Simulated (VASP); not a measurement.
VN (rock salt) relaxed at rising pressure, in one space group throughout; other phases were not tried. The pressures are those reached. Calculation: PBEsol GGA, VASP's PBE PAW potentials (set 64) (plane waves; VASP).

```
P (GPa)  V (Å³/atom)    k-mesh
-------  -----------  --------
-0.27          8.464  15×15×15
4.97           8.340  15×15×15
9.96           8.230  15×15×15
19.75          8.033  16×16×16
29.77          7.855  16×16×16
```

A change of mesh leaves a small step in the series.

### Question
Fit an equation of state and predict the volume at 45.04 GPa.

### Answer
Least squares on the third-order Birch-Murnaghan form, P = (3B0/2)(y⁷ − y⁵)[1 + (3/4)(B′ − 4)(y² − 1)] with y = (V0/V)^(1/3), gives V0 = 8.458 Å³/atom, B0 = 344 GPa and B′ = 4.3, and so 7.617 Å³/atom. The run gave 7.618 Å³/atom, +0.0 % from the fit.

Pressures at which the relaxation failed are left out.

The compound is VN in the rock salt structure, which distorts at low temperature. The run is not spin-polarised, so no magnetic state was tried. VASP warned that the highest band is occupied, so more bands are needed.
